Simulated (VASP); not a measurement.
Here is the system:

```
CELL_PARAMETERS angstrom
      4.82606     0.00000     0.00000
      0.00000     4.82606     0.00000
      0.00000     0.00000     4.82606
ATOMIC_POSITIONS crystal
  Cs 0.00000 0.00000 0.00000
  I  0.50000 0.50000 0.50000
```

Calculation: revPBE GGA, VASP's PBE PAW potentials (set 64) (plane waves; VASP). Settings: 520 eV cut-off, 6×6×6 Γ-centred mesh, tetrahedra with Blöchl corrections, potentials Cs_sv I, 12 bands (8 filled, 4 empty).

Unless said otherwise, spin-orbit coupling is left out, though it shifts the bands of the heavy elements here.

### Question
Tabulate the total density of states (states/eV per cell) against energy (eV; zero at the valence-band maximum or, without a gap, the Fermi level).

### Answer

```
E (eV) | DOS (states/eV)
    -9.95 |  0.00
    -9.48 |  0.00
    -9.13 |  0.00
    -8.66 |  0.00
    -8.19 |  0.00
    -7.72 |  0.00
    -7.37 | ############################## 14.5
    -6.90 |  0.00
    -6.43 |  0.00
    -5.96 |  0.00
    -5.61 |  0.00
    -5.15 |  0.00
    -4.68 |  0.00
    -4.21 |  0.00
    -3.86 |  0.00
    -3.39 |  0.00
    -2.92 |  0.00
    -2.45 |  0.00
    -2.10 |  0.00
    -1.63 |  0.00
    -1.16 |  0.03
    -0.70 | ############# 6.36
    -0.35 | ############# 6.34
     0.12 |  0.00
     0.59 |  0.00
     1.06 |  0.00
     1.41 |  0.00
     1.88 |  0.00
     2.35 |  0.00
     2.82 |  0.00
     3.17 |  0.00
     3.64 |  0.00
     4.10 |  0.08
     4.57 | # 0.42
     4.92 | ##### 2.19
     5.39 | ########## 4.88
     5.86 | #### 2.04
     6.33 | ####### 3.54
     6.68 | ###### 2.80
     7.15 | ## 0.73
```
With only four empty bands, states are missing from the upper conduction band, so the fall towards 7 eV comes from the band count and not from the crystal.

Within 2 eV below the valence-band maximum the largest weight inside VASP's projection spheres is I p.

The compound is CsI in the CsCl type structure. It was relaxed first, which changed the volume by +18 %.
